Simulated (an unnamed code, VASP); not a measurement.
# ZrSe2 (2H ZrSe2 monolayer): VASP beside the unnamed code

One calculation is typed for both programs; each brings its own data sets. How far apart do they land? Of the first pair: The structure shown is the end of the unnamed-code relaxation below.

Main program and level: unnamed code; plane waves, with VASP 6.6.1 beside it; PBE.

### Step 1. The starting structure

The cell holds 3 atoms: 1 Zr and 2 Se. Its edges and angles: a = 3.708 Å, b = 3.708 Å, c = 16.820 Å, α = 90.0°, β = 90.0°, γ = 120.0°. As first built, before any earlier steps moved the atoms or strained the cell (in the runner's words): own sheet built from covalent radii; start for a relaxation. Vacuum lies along c.

### Step 2. The unnamed code: relaxation, PBE

The unnamed code runs on its default PAW (the set named soft_2) files.

This run makes the geometry at which the two programs are then compared.

Input file input.yaml:

```yaml
crystal:
  lattice:
    - [3.7079832096, 0.0, 0.0]
    - [-1.8539916048, 3.2112076563, 0.0]
    - [0.0, 0.0, 16.82]
  atoms:
    - { symbol: Zr, position: [0.0, 0.0, 0.5] }
    - { symbol: Se, position: [0.3333333333, 0.6666666667, 0.6003019396] }
    - { symbol: Se, position: [0.3333333333, 0.6666666667, 0.3996980604] }
kpoints:
  mp_grid: { grid: [7, 7, 1] }
scf:
  occupations: { method: fermi_dirac, width: 0.05 }
  max_iter: 100
hamiltonian:
  xc: pbe
relax:
  adjacent_minimum: "off"
  f_tol: 0.01
  max_steps: 60
  cell: { fix: [c, alpha, beta] }
```

The run is started by

```bash
dft run input.yaml --threads 4 --pin off --max-ram 10240MiB --backend cpu --events-out ev --progress --plain --runs-dir out
```

Numbers of over 12 decimals in the logs are rounded to 6 here.

Log:

```text
Engine: dft, aarch64-unknown-linux-gnu
Pseudopotentials: kind: paw
Pseudopotential: Zr, paw, valence charge 12, recommended cutoff 420 eV (normal), Zr.paw
Pseudopotential: Se, paw, valence charge 16, recommended cutoff 420 eV (normal), Se.paw
Functional definition: PBE
  parameter kappa = 0.804
  parameter beta = 0.066725
  exchange = pbe_x(kappa = kappa, mu = beta*pi^2/3)
  correlation = pbe_c(beta = beta)
Crystal: 3 atoms, lattice volume = 200.277 Å³
Basis set: ecut = 420 eV, 3933 PW (Γ), exchange–correlation on 50×50×240 points (8 copies of the dense FFT grid, shifted against one another)
Bands: 27, of which v1, the nominal top of the filled ones, is band 22 counted from 1 (21 counted from 0)
Symmetry: 12 space group operations
Space group: P-6m2 (ITA 187), of the structure as read, at distance tolerance 5.9e-5 Å
k-points: 8 of 49 (time reversal used)
Non-local potential: Zr, projectors of the file, l = 0: 3, l = 1: 2, l = 2: 2, l = 3: 2
Non-local potential: Se, projectors of the file, l = 0: 2, l = 1: 2, l = 2: 3, l = 3: 1
PAW form: soft (Blöchl's): semilocal exchange-correlation on the pseudo side does not see the compensation charge
PAW one-centre angular grid: Zr, 590 points (default); XC on 64 Gauss nodes
PAW one-centre angular grid: Se, 590 points (default); XC on 64 Gauss nodes
Initial density: superposition of atomic densities (neutral atoms: chi_scale 0, normalization atom), corrected by the library's trained network
Initial wavefunctions: pseudopotential atomic-orbital guess
Functional: x = pbe(κ = 0.804, μ = 0.219515), c = pbe(β = 0.066725)
SCF iter   1: F=—  HF=-15125.625391 eV  |F-HF|=—  |Δ(HF+E_count)|=         —  Δρ=2.78e-3  dr2=1.86e-2  ethr=1.77e-3  ⟨swp⟩=7.5  Hψ=962  notcnv=0
preconditioner: auto → Resta (q_TF=auto, 2.119 Å⁻¹)  ε∞=2.9  [insulator: Δε(μ)=0.879 eV  Ē_g=7.660 eV  σ=0.050 eV  W_gap=1.00  n_scr=40 (ndim 8)  ℏωp=10.5 eV  f_vac=0.607  D(μ)=0.00/eV (n_scr^D=0)  ε∞_Penn≈2.9  vacuum switching on, ρ_ref=4.3e-3 e/Å³]
SCF iter   2: F=—  HF=-15125.628804 eV  |F-HF|=—  |Δ(HF+E_count)|=   3.41e-3  Δρ=1.69e-3  dr2=5.93e-3  ethr=4.23e-5  ⟨swp⟩=2.0  Hψ=383  notcnv=0  defer=1
SCF iter   3: F=—  HF=-15125.630210 eV  |F-HF|=—  |Δ(HF+E_count)|=   1.41e-3  Δρ=9.35e-4  dr2=1.49e-3  ethr=1.35e-5  ⟨swp⟩=2.0  Hψ=301  notcnv=0  defer=1
SCF iter   4: F=—  HF=-15125.631403 eV  |F-HF|=—  |Δ(HF+E_count)|=   1.19e-3  Δρ=4.13e-4  dr2=3.11e-4  ethr=3.38e-6  ⟨swp⟩=2.0  Hψ=259  notcnv=0  defer=1
SCF iter   5: F=—  HF=-15125.631723 eV  |F-HF|=—  |Δ(HF+E_count)|=   3.20e-4  Δρ=8.76e-5  dr2=2.09e-5  ethr=7.06e-7  ⟨swp⟩=2.0  Hψ=279  notcnv=0  defer=1
SCF iter   6: F=—  HF=-15125.631743 eV  |F-HF|=—  |Δ(HF+E_count)|=   2.07e-5  Δρ=1.32e-5  dr2=6.05e-7  ethr=4.75e-8  ⟨swp⟩=2.1  Hψ=270  notcnv=0  defer=1
SCF iter   7: F=-15125.631743 eV  HF=-15125.631743 eV  |F-HF|=2.36e-8  |Δ(HF+E_count)|=   6.15e-8  Δρ=2.40e-6  dr2=1.38e-8  ethr=2.27e-10  ⟨swp⟩=5.1  Hψ=853  notcnv=0
SCF 1 converged in 7 iterations: F = -15125.631743 eV  dr2 = 1.38e-8
  greatest PAW one-centre occupation: 1.000 electrons in one spin orbital (limit 2), on the Se atom at site 1 (counted from 0), in its partial waves of l = 2
relax step   1: F+E_penalty+E_count = -15125.63174338 eV  Δ(F+E_penalty+E_count) = +0.000e0 eV  max|allowed force component| = 5.834e-3 eV/Å  Δτ_max = 0.0000 Å  P = -0.023 GPa  Ω = 200.277 Å³  fix = [c, alpha, beta]  reactions: c +0.016 GPa  (7 SCF iters, dr2 threshold 1.00e-7 eV, accepted)
Initial density: handed on by an earlier stage of this run
Initial wavefunctions: pseudopotential atomic-orbital guess (no wavefunctions were taken with the density)
iter 1 solved again at ethr=8.43e-8 eV; its pass at ethr=3.10e-3 eV (dr2=3.71e-5 eV) is discarded
SCF iter   1: F=—  HF=-15125.631735 eV  |F-HF|=—  |Δ(HF+E_count)|=         —  Δρ=2.57e-6  dr2=1.31e-8  ethr=8.43e-8  ⟨swp⟩=4.0  Hψ=1671  notcnv=0
preconditioner: auto → Resta (q_TF=auto, 2.119 Å⁻¹)  ε∞=2.9  [insulator: Δε(μ)=0.838 eV  Ē_g=7.625 eV  σ=0.050 eV  W_gap=1.00  n_scr=40 (ndim 8)  ℏωp=10.5 eV  f_vac=0.608  D(μ)=0.00/eV (n_scr^D=0)  ε∞_Penn≈2.9  vacuum switching on, ρ_ref=4.2e-3 e/Å³]
SCF iter   2: F=—  HF=-15125.631743 eV  |F-HF|=—  |Δ(HF+E_count)|=   8.15e-6  Δρ=1.42e-6  dr2=4.50e-9  ethr=2.97e-11  ⟨swp⟩=3.6  Hψ=467  notcnv=0
SCF iter   3: F=—  HF=-15125.631743 eV  |F-HF|=—  |Δ(HF+E_count)|=   8.70e-9  Δρ=6.38e-7  dr2=1.50e-9  ethr=1.02e-11  ⟨swp⟩=2.0  Hψ=280  notcnv=0
SCF iter   4: F=—  HF=-15125.631743 eV  |F-HF|=—  |Δ(HF+E_count)|=   3.14e-9  Δρ=2.30e-7  dr2=4.09e-10  ethr=3.40e-12  ⟨swp⟩=2.0  Hψ=264  notcnv=0
SCF iter   5: F=—  HF=-15125.631743 eV  |F-HF|=—  |Δ(HF+E_count)|=  3.17e-10  Δρ=9.28e-8  dr2=3.31e-11  ethr=1.00e-12  ⟨swp⟩=2.0  Hψ=265  notcnv=0
SCF iter   6: F=-15125.631743 eV  HF=-15125.631743 eV  |F-HF|=3.09e-11  |Δ(HF+E_count)|=  1.64e-10  Δρ=2.47e-8  dr2=2.57e-12  ethr=1.00e-12  ⟨swp⟩=6.1  Hψ=929  notcnv=0
SCF 2 converged in 6 iterations: F = -15125.631743 eV  dr2 = 2.57e-12
  greatest PAW one-centre occupation: 1.000 electrons in one spin orbital (limit 2), on the Se atom at site 2 (counted from 0), in its partial waves of l = 2
relax step   2: F+E_penalty+E_count = -15125.63174338 eV  Δ(F+E_penalty+E_count) = -4.524e-9 eV  max|allowed force component| = 5.863e-3 eV/Å  Δτ_max = 0.0000 Å  P = -0.023 GPa  Ω = 200.277 Å³  fix = [c, alpha, beta]  reactions: c +0.016 GPa  stress off target by 4.30e-2 GPa on what of the cell is left free  SCF on the basis re-selected at this cell (its energy is not comparable with the rows above)  (6 SCF iters)
basis re-selected at this cell: Δ(F+E_penalty+E_count) = -4.524e-9 eV, ΔP = +0.000 GPa vs the last step (what re-selecting the basis moved, of the pressure what is left beyond the Pulay correction that the steps carried, after the strain that the cell walked since its last selection, with what the two solves' SCF thresholds leave and, on support functions, any second-order correction that the steps lacked; it is no m [...]
SCF converged after 6 iterations
Free energy (F): -15125.631743 eV
Harris-Foulkes:  -15125.631743 eV  (|F-HF|=3.09e-11)
Internal energy: -15125.631668 eV  (E = F + TS)
E sigma→0 (E₀):  -15125.631706 eV
Entropy (-TS):   -0.000075 eV (-0.025 meV/atom)
Fermi energy:    -0.338779 eV
--- Per-component energies (eV) ---
  E_band       = -1282.472515
  E_kinetic    = 569.440732
  E_local      = -25028.821265  (includes V_loc(G=0)·N_el)
  E_nonlocal   = -1113.207118
  E_hartree    = 12159.496404
  E_xc         = -370.542466
  E_vxc        = -387.764010  (∫ρ·V_xc dr)
  E_paw        = -6775.741009  (= ΣΔE_a)
  E_vpaw       = 358.887245  (= ΣTr[D̂ρ^β])
  E_aug_tail   = -0.001156  (compensation charges beyond the density's cutoff)
  E_ewald      = 5433.744211
  E_smearing   = -0.000075  (= −TS)
  E_closure    = -0.000000  (closes the sum)
  Σ components = -15125.631743   (vs F -15125.631743, Δ=0.00e0)
--- Forces (eV/Å), atoms counted from 1 ---
  atom   1  Zr     0.00000000     0.00000000     0.00000000
  atom   2  Se     0.00000000    -0.00000000     0.00586293
  atom   3  Se    -0.00000000    -0.00000000    -0.00586293
  max |Σ_I F_I| component: 6.94e-18 eV/Å
--- Stress (GPa, compression-positive) ---
       -0.042991       0.000000       0.000000
        0.000000      -0.042991       0.000000
        0.000000       0.000000       0.015765
  P = ⅓ Tr σ = -0.0234 GPa (-0.234 kbar)
--- Relaxed structure (1 steps of the walk, 1 accepted, 1 SCFs on fresh bases) ---
  F+E_penalty+E_count = -15125.63174338 eV   max|allowed force component| = 5.863e-3 eV/Å   (the final SCF, on the basis selected at the relaxed cell)
  cell:  # Å, volume = 200.2775 Å³
    - [3.707983, 0.0, 0.0]
    - [-1.853992, 3.211208, 0.0]
    - [0.0, 0.0, 16.82]
  atoms:
    - { symbol: Zr, position: [0.0, -2.8783559898885975e-17, 0.500000] }
    - { symbol: Se, position: [0.333333, 0.666667, 0.6003019396] }
    - { symbol: Se, position: [0.333333, 0.666667, 0.399698] }
```

Elapsed: 1.7 s, on 4 threads of Arm Neoverse V2, shared host; peak memory 0.46 GiB.

The column dr2 measures how far the density is from self-consistency, as an energy; F and HF (Harris–Foulkes) agree once it is small.

### Step 3. VASP: single point, PBE, cell relaxed in part, pair 1

The same cell, functional, mesh and smearing now go to VASP, with its own data sets.

Lines of VASP's logs that name or quote its potential files are left out.

Input file INCAR:

```
SYSTEM = ZrSe2
PREC = Accurate
ENCUT = 500
EDIFF = 1E-06
NELM = 120
ISMEAR = -1
SIGMA = 0.05
LREAL = .FALSE.
ALGO = Normal
GGA = PE
NBANDS = 18
LASPH = .TRUE.
LORBIT = 11
LWAVE = .FALSE.
LCHARG = .FALSE.
ISIF = 2
GGA_COMPAT = .FALSE.
EFERMI = MIDGAP
```

Input file POSCAR:

```
ZrSe2
1.0
    3.7079832096      0.0000000000      0.0000000000
   -1.8539916048      3.2112076563      0.0000000000
    0.0000000000      0.0000000000     16.8200000000
Zr Se
1 2
Direct
    0.0000000000      0.0000000000      0.5000000000
    0.3333333333      0.6666666667      0.6003019396
    0.3333333333      0.6666666667      0.3996980604
```

Input file KPOINTS:

```
Automatic mesh
0
Gamma
7 7 1
0 0 0
```

The projector-augmented-wave data sets are Zr_sv and Se (PBE family, release 64).

The run is started by

```bash
mpirun -np 1 vasp_std
```

Log:

```text
[banner, memory and clock lines left out]
running    1 mpi-ranks, on    1 nodes
 distrk:  each k-point on    1 cores,    1 groups
 distr:  one band on    1 cores,    1 groups

 POSCAR found type information on POSCAR ZrSe
 POSCAR found :  2 types and       3 ions
 LDA part: xc-table for (Slater+PW92), standard interpolation
 POSCAR, INCAR and KPOINTS ok, starting setup
 FFT: planning ... GRIDC
 FFT: planning ... GRID_SOFT
 FFT: planning ... GRID
 WAVECAR not read
 entering main loop
       N       E                     dE             d eps       ncg     rms          rms(c)
DAV:   1     0.212622117902E+03    0.21262E+03   -0.98431E+03   296   0.102E+03
DAV:   2    -0.484737143511E+00   -0.21311E+03   -0.20941E+03   376   0.257E+02
DAV:   3    -0.202772086213E+02   -0.19792E+02   -0.19712E+02   524   0.749E+01
DAV:   4    -0.207933240437E+02   -0.51612E+00   -0.51453E+00   398   0.125E+01
DAV:   5    -0.208408346266E+02   -0.47511E-01   -0.47488E-01   448   0.224E+00    0.125E+01
DAV:   6    -0.192427747149E+02    0.15981E+01   -0.65415E+00   336   0.133E+01    0.515E+00
DAV:   7    -0.191732817650E+02    0.69493E-01   -0.64159E-01   316   0.437E+00    0.245E+00
DAV:   8    -0.191653669238E+02    0.79148E-02   -0.14013E-01   392   0.209E+00    0.496E-01
DAV:   9    -0.191643790053E+02    0.98792E-03   -0.12959E-02   406   0.794E-01    0.216E-01
DAV:  10    -0.191639933816E+02    0.38562E-03   -0.12776E-03   392   0.261E-01    0.758E-02
DAV:  11    -0.191638867485E+02    0.10663E-03   -0.11971E-04   396   0.549E-02    0.301E-02
DAV:  12    -0.191637682242E+02    0.11852E-03   -0.17583E-04   392   0.544E-02    0.162E-02
DAV:  13    -0.191638247651E+02   -0.56541E-04   -0.88505E-05   326   0.449E-02    0.121E-02
DAV:  14    -0.191638549183E+02   -0.30153E-04   -0.22020E-05   374   0.200E-02    0.105E-02
DAV:  15    -0.191639211508E+02   -0.66232E-04   -0.70375E-06   384   0.116E-02    0.741E-03
DAV:  16    -0.191639574676E+02   -0.36317E-04   -0.16576E-06   310   0.546E-03    0.482E-03
DAV:  17    -0.191639833276E+02   -0.25860E-04   -0.11614E-06   286   0.469E-03    0.100E-03
DAV:  18    -0.191639971827E+02   -0.13855E-04   -0.97253E-07   306   0.269E-03    0.112E-03
DAV:  19    -0.191639988592E+02   -0.16765E-05   -0.71858E-08   268   0.858E-04    0.749E-04
DAV:  20    -0.191639993508E+02   -0.49167E-06   -0.18600E-08   212   0.431E-04
   1 F= -.19163999E+02 E0= -.19163961E+02  d E =-.772473E-04
```

OUTCAR, selected parts (step 3):

```text
ion  position               nearest neighbor table
   1  0.000  0.000  0.500-   2 2.73   3 2.73   2 2.73   3 2.73   2 2.73   3 2.73
   2  0.333  0.667  0.600-   1 2.73   1 2.73   1 2.73
   3  0.333  0.667  0.400-   1 2.73   1 2.73   1 2.73

  LATTYP: Found a hexagonal cell.
 ALAT       =     3.7079832096
 C/A-ratio  =     4.5361586203

 Subroutine GETGRP returns: Found 12 space group operations
 (whereof 12 operations were pure point group operations)

The static configuration has the point symmetry D_3h.

 Found      8 irreducible k-points:

   k-points           NKPTS =      8   k-points in BZ     NKDIM =      8   number of bands    NBANDS=     18

   dimension x,y,z NGX =    28 NGY =   28 NGZ =  126
   dimension x,y,z NGXF=    56 NGYF=   56 NGZF=  252

   ENCUT  =  500.0 eV  36.75 Ry    6.06 a.u.   6.76  6.76 30.67*2*pi/ulx,y,z

   NELECT =      24.0000    total number of electrons

 k-points in reciprocal lattice and weights: Automatic mesh
   0.00000000  0.00000000  0.00000000       0.020
   0.14285714  0.00000000  0.00000000       0.122
   0.28571429  0.00000000  0.00000000       0.122
   0.42857143  0.00000000  0.00000000       0.122
   0.14285714  0.14285714  0.00000000       0.122
   0.28571429  0.14285714  0.00000000       0.245
   0.42857143  0.14285714  0.00000000       0.122
   0.28571429  0.28571429  0.00000000       0.122

 average (electrostatic) potential at core
       1 -86.1950       2 -59.4259       3 -59.4259

 E-fermi :  -2.0628

 k-point     1 :       0.0000    0.0000    0.0000
  band No.  band energies     occupation
    ...
      8      -3.6544      2.00000
      9      -3.6544      2.00000
     10      -2.8296      2.00000
     11      -2.7598      2.00000
     12      -2.7598      2.00000
     13      -0.4415      0.00000
     14       1.0852      0.00000
     15       1.0852      0.00000
     16       1.2190      0.00000
     17       1.2190      0.00000
    ...

 k-point     2 :       0.1429    0.0000    0.0000
  band No.  band energies     occupation
    ...
      8      -4.2853      2.00000
      9      -3.5635      2.00000
     10      -3.4949      2.00000
     11      -3.0800      2.00000
     12      -2.5230      1.99980
     13      -0.7835      0.00000
     14       0.9440      0.00000
     15       1.0159      0.00000
     16       1.0679      0.00000
     17       1.5000      0.00000
    ...

 k-point     3 :       0.2857    0.0000    0.0000
  band No.  band energies     occupation
    ...
      8      -5.1238      2.00000
      9      -4.5124      2.00000
     10      -3.6337      2.00000
     11      -3.1496      2.00000
     12      -2.7229      2.00000
     13      -1.4923      0.00002
     14       0.9185      0.00000
     15       1.1445      0.00000
     16       1.3794      0.00000
     17       2.2101      0.00000
    ...

  Total       -0.0172491     -0.0172491      0.0737788      0.0000000     -0.0000000      0.0000000
  in kB       -0.1379890     -0.1379890      0.5902148      0.0000000     -0.0000000      0.0000000
  external PRESSURE =       0.1047456 kB  Pullay stress =       0.0000000 kB

  energy-cutoff  :      500.00
  volume of cell :      200.28
      direct lattice vectors                 reciprocal lattice vectors
     3.707983210  0.000000000  0.000000000     0.269688384  0.155704661  0.000000000
    -1.853991605  3.211207656  0.000000000     0.000000000  0.311409322  0.000000000
     0.000000000  0.000000000 16.820000000     0.000000000  0.000000000  0.059453032

 POSITION                                       TOTAL-FORCE (eV/Angst)
 -----------------------------------------------------------------------------------
      0.00000      0.00000      8.41000        -0.000000      0.000000     -0.000000
     -0.00000      2.14081     10.09708         0.000000     -0.000000      0.024699
     -0.00000      2.14081      6.72292         0.000000      0.000000     -0.024699
 -----------------------------------------------------------------------------------
    total drift:                               -0.000000      0.000000     -0.000000

  FREE ENERGIE OF THE ION-ELECTRON SYSTEM (eV)
  ---------------------------------------------------
  free  energy   TOTEN  =       -19.1639993508 eV

  energy  without entropy=      -19.1639221035  energy(sigma->0) =      -19.16396073

 total charge
# of ion       s       p       d       tot
------------------------------------------
    1        2.165   5.995   1.502   9.662
    2        1.465   2.374   0.028   3.867
    3        1.465   2.374   0.028   3.867
--------------------------------------------------
tot          5.094  10.744   1.558  17.396

[... 3 further parts left out ...]
```

### Step 4. Side by side

Known differences besides the potentials themselves: the data sets hold 44 valence electrons in the unnamed code (on its default PAW (the set named soft_2) files) and 24 in VASP; the cutoff is 420 eV in the unnamed code and 500 eV in VASP; the unnamed code's pressure holds a Pulay correction, VASP's none. Total energies have different zeros and are not compared.

Both answers:

| quantity | unnamed code | VASP | difference |
| --- | --- | --- | --- |
| pressure (GPa) | -0.02 | 0.01 | -0.03 |
| gap on the k mesh (eV) | 0.838 | 0.834 | +0.004 |

The largest component of a force difference here is 19 meV/Å. A gap on the mesh is an upper bound, since the band edges may lie between its points. Where the cell holds vacuum, a pressure given here is an average over it and none of the material.

### Step 5. The unnamed code: relaxation, PBE

The two programs are compared at the cell with which this relaxation starts, whose forces are those of its first step.

The structure compared here is the start of the unnamed-code relaxation; VASP solves that cell, so the two are compared at the walk's first step.

Input file input.yaml:

```yaml
crystal:
  lattice:
    - [3.7583, 0.0, 0.0]
    - [-1.87915, 3.254783, 0.0]
    - [0.0, 0.0, 16.82]
  atoms:
    - { symbol: Zr, position: [0.0, 0.0, 0.5] }
    - { symbol: Se, position: [0.33333333, 0.66666667, 0.61357876] }
    - { symbol: Se, position: [0.33333333, 0.66666667, 0.38642124] }
kpoints:
  mp_grid: { grid: [5, 5, 1] }
scf:
  occupations: { method: fermi_dirac, width: 0.05 }
  max_iter: 100
hamiltonian:
  xc: pbe
relax:
  adjacent_minimum: "off"
  f_tol: 0.05
  max_steps: 40
  cell: { fix: [c, alpha, beta] }
```

The run is started by

```bash
dft run input.yaml --threads 4 --pin off --max-ram 10240MiB --backend cpu --events-out ev --progress --plain --runs-dir out
```

Log:

```text
[...]
Crystal: 3 atoms, lattice volume = 205.750 Å³
Basis set: ecut = 420 eV, 4065 PW (Γ), exchange–correlation on 54×54×240 points (8 copies of the dense FFT grid, shifted against one another)
Bands: 27, of which v1, the nominal top of the filled ones, is band 22 counted from 1 (21 counted from 0)
Symmetry: 12 space group operations
[...]
k-points: 5 of 25 (time reversal used)
[...]
P = ⅓ Tr σ = -0.0127 GPa (-0.127 kbar)
--- Relaxed structure (4 steps of the walk, 4 accepted, 1 SCFs on fresh bases) ---
[...]
cell:  # Å, volume = 200.2775 Å³
    - [3.707983, 0, 0.0]
    - [-1.853992, 3.211208, 0.0]
    - [0.0, 0.0, 16.82]
  atoms:
    - { symbol: Zr, position: [3.700743442989876e-17, 3.289549685743081e-17, 0.5] }
    - { symbol: Se, position: [0.333333, 0.666667, 0.600302] }
    - { symbol: Se, position: [0.333333, 0.666667, 0.399698] }
[key lines of the parts left out:]
SCF converged after 6 iterations
Free energy (F): -15125.627664 eV
Fermi energy:    -0.391757 eV
```

The job ended after 3.4 s (4 threads of Arm Neoverse V2, shared host; peak memory 0.46 GiB).

(Part 1 of 2 ends here.)

[Lines on the potential files, build, host, timing and source positions are cut from VASP's logs without a mark.]

[Logs are printed without paths, hosts, clocks, repeated set-up lines and the standing remarks that a program may print on its own settings, such as how far it seeks lower states.]

[Hosts, paths, dates, database ids (printed as entryN), source tags and the programs' standing remarks are cut or masked in the printed files.]

[VASP runs that did not converge can be left out without a line of their own.]
